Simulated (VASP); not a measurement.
A convergence study with VASP on Re (hcp): a few settings are varied, all else stays as given below, so the limit is that of these other settings. The cell's lengths are 1 % over those of the tabulated start and one atom is moved, so it is off equilibrium.

```
Re
1.0
    1.39380    -2.41413     0.00000
    1.39380     2.41413     0.00000
    0.00000     0.00000     4.50460
Re
2
Direct
  0.33333   0.66667   0.25000
  0.68841   0.35507   0.75000
```

Method: PBE GGA, VASP's PBE PAW potentials (set 64) (plane waves; VASP 6.6.1). The last row used: ADDGRID = .TRUE., 500 eV cut-off, 17×17×9 Γ-centred mesh, first-order Methfessel-Paxton smearing of 0.10 eV, potentials Re.

Unless said otherwise, spin-orbit coupling is left out, though it shifts the bands of the heavy elements here.

```csv
setting,E (eV/atom),pressure (GPa),largest force (eV/Å),plane waves
"ADDGRID = unset, ENCUT = 200, PREC = Low",-12.3759,-20.38,0.258,214
"ADDGRID = unset, ENCUT = 200, PREC = Normal",-12.3758,-20.38,0.258,214
"ADDGRID = .TRUE., ENCUT = 200, PREC = Normal",-12.3758,-20.39,0.258,214
"ADDGRID = .TRUE., ENCUT = 200, PREC = Accurate",-12.3746,-20.47,0.258,214
"ADDGRID = unset, ENCUT = 300, PREC = Low",-12.3996,-7.22,0.273,373
"ADDGRID = unset, ENCUT = 300, PREC = Normal",-12.3995,-7.23,0.272,373
"ADDGRID = .TRUE., ENCUT = 300, PREC = Normal",-12.3995,-7.23,0.272,373
"ADDGRID = .TRUE., ENCUT = 300, PREC = Accurate",-12.3995,-7.23,0.272,373
"ADDGRID = unset, ENCUT = 400, PREC = Low",-12.4176,-5.33,0.278,568
"ADDGRID = unset, ENCUT = 400, PREC = Normal",-12.4174,-5.34,0.278,568
"ADDGRID = .TRUE., ENCUT = 400, PREC = Normal",-12.4174,-5.34,0.278,568
"ADDGRID = .TRUE., ENCUT = 400, PREC = Accurate",-12.4174,-5.34,0.278,568
"ADDGRID = unset, ENCUT = 500, PREC = Low",-12.4183,-5.35,0.279,782
"ADDGRID = unset, ENCUT = 500, PREC = Normal",-12.4183,-5.35,0.278,782
"ADDGRID = .TRUE., ENCUT = 500, PREC = Normal",-12.4183,-5.35,0.278,782
"ADDGRID = .TRUE., ENCUT = 500, PREC = Accurate",-12.4183,-5.35,0.278,782
```

Left out are rungs that failed or repeat a setting and relaxations that didn't move; long series are thinned to 24 rows.

The compound is Re in the hcp structure. The cell was not relaxed at this level, it is distorted from the ideal structure.
